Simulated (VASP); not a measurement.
```xyz
4
Lattice="3.5641 0.0000 0.0000 0.0000 3.5641 0.0000 0.0000 0.0000 3.5641" Properties=species:S:1:pos:R:3 pbc="T T T"
Al     0.0000     0.0000     0.0000
Ni     0.0000     1.7820     1.7820
Ni     1.7820     0.0000     1.7820
Ni     1.7820     1.7820     0.0000
```
Starting moments (μB, in the order of the record's atoms Al Ni Ni Ni): 0.0 0.3 0.3 0.3.

Calculation: PBE GGA, VASP's PBE PAW potentials (set 64) (plane waves; VASP 6.6.1). Numerical set-up: 480 eV cut-off, 8×8×8 Γ-centred mesh, first-order Methfessel-Paxton smearing of 0.10 eV, potentials Al Ni.

Each row applies one change to this cell, which was relaxed at other settings and keeps the small stress of the first row; at a fixed cut-off the stress holds a Pulay part, so it need not integrate to ΔE exactly. Stress is in GPa, positive when the cell is compressed.

```
change                                ΔE (meV/atom)    σxx    σyy    σzz  largest shear component, with its sign (GPa)  largest force (eV/Å)  moment (μB)
------------------------------------  -------------  -----  -----  -----  --------------------------------------------  --------------------  -----------
none                                            0.0   0.44   0.44   0.44                                          0.00                 0.000         0.76
isotropic strain of -1.5 %                     15.2   9.63   9.63   9.63                                          0.00                 0.000         0.72
atom 3 (Ni) moved by 0.025 Å along x            0.7   0.47   0.48   0.48                                          0.00                 0.211         0.75
isotropic strain of -2.0 %                      [?]    [?]    [?]    [?]                                           [?]                   [?]          [?]
atom 3 (Ni) moved by 0.200 Å along z            [?]    [?]    [?]    [?]                                           [?]                   [?]          [?]
isotropic strain of -4.0 %                    110.8  29.89  29.89  29.89                                          0.00                 0.000         0.63
```

Q: Complete the blanks.

A: 
- atom 3 (Ni) moved by 0.200 Å along z, ΔE (meV/atom): 42.8
- atom 3 (Ni) moved by 0.200 Å along z, σxx: 2.69
- atom 3 (Ni) moved by 0.200 Å along z, σyy: 2.75
- atom 3 (Ni) moved by 0.200 Å along z, σzz: 1.97
- atom 3 (Ni) moved by 0.200 Å along z, largest shear component, with its sign (GPa): 0.00
- atom 3 (Ni) moved by 0.200 Å along z, largest force (eV/Å): 1.738
- atom 3 (Ni) moved by 0.200 Å along z, moment (μB): 0.70
- isotropic strain of -2.0 %, ΔE (meV/atom): 26.8
- isotropic strain of -2.0 %, σxx: 13.10
- isotropic strain of -2.0 %, σyy: 13.10
- isotropic strain of -2.0 %, σzz: 13.10
- isotropic strain of -2.0 %, largest shear component, with its sign (GPa): 0.00
- isotropic strain of -2.0 %, largest force (eV/Å): 0.000
- isotropic strain of -2.0 %, moment (μB): 0.71

Failed runs are left out, and for metals the shear rows, which the mesh's noise covers.

The compound is Ni3Al in the L1_2 structure. The spin order is the one that the start imposed; others were not tried in this run.
